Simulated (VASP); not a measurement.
Consider the following.

```
CELL_PARAMETERS angstrom
      0.00000     2.71147     2.71147
      2.71147     0.00000     2.71147
      2.71147     2.71147     0.00000
ATOMIC_POSITIONS crystal
  Yb 0.00000 0.00000 0.00000
```

These are PBE GGA, VASP's PBE PAW potentials (set 64) (plane waves; VASP 6.6.1) values and carry that method's errors. Numerical set-up: 480 eV cut-off, 8×8×8 Γ-centred mesh, Gaussian smearing of 0.050 eV, potentials Yb_2.

The 4f electrons are frozen in the core of the lanthanide potential, so 4f levels are missing from the bands. Yb is divalent here, with a full 4f shell that carries no magnetic moment.

Each row applies one change to this cell, which was relaxed at other settings and keeps the small stress of the first row; at a fixed cut-off the stress holds a Pulay part, so it need not integrate to ΔE exactly. Stress is in GPa, positive when the cell is compressed.

| change | ΔE (meV/atom) | σxx | σyy | σzz | largest shear component, with its sign (GPa) | largest force (eV/Å) |
|---|---|---|---|---|---|---|
| none | 0.0 | 0.02 | 0.02 | 0.02 | 0.00 | 0.000 |
| uniaxial strain of +2.0 % along y | 1.1 | -0.19 | -0.44 | -0.19 | 0.00 | 0.000 |
| biaxial strain of -0.5 % in the xz plane | 0.2 | 0.19 | 0.13 | 0.19 | 0.00 | 0.000 |
| uniaxial strain of -1.0 % along x | 0.3 | 0.24 | 0.13 | 0.13 | 0.00 | 0.000 |
| isotropic strain of +2.0 % | (withheld) | (withheld) | (withheld) | (withheld) | (withheld) | (withheld) |
| biaxial strain of -1.5 % in the yz plane | 1.8 | 0.36 | 0.54 | 0.54 | 0.00 | 0.000 |
| isotropic strain of +1.5 % | (withheld) | (withheld) | (withheld) | (withheld) | (withheld) | (withheld) |

Question: Some entries are withheld; supply them.

Answer: 
- isotropic strain of +2.0 %, ΔE (meV/atom): 6.2
- isotropic strain of +2.0 %, σxx: -0.81
- isotropic strain of +2.0 %, σyy: -0.81
- isotropic strain of +2.0 %, σzz: -0.81
- isotropic strain of +2.0 %, largest shear component, with its sign (GPa): 0.00
- isotropic strain of +2.0 %, largest force (eV/Å): 0.000
- isotropic strain of +1.5 %, ΔE (meV/atom): 3.5
- isotropic strain of +1.5 %, σxx: -0.61
- isotropic strain of +1.5 %, σyy: -0.61
- isotropic strain of +1.5 %, σzz: -0.61
- isotropic strain of +1.5 %, largest shear component, with its sign (GPa): 0.00
- isotropic strain of +1.5 %, largest force (eV/Å): 0.000

Failed runs are left out, and for metals the shear rows, which the mesh's noise covers.

The compound is Yb in the fcc structure.
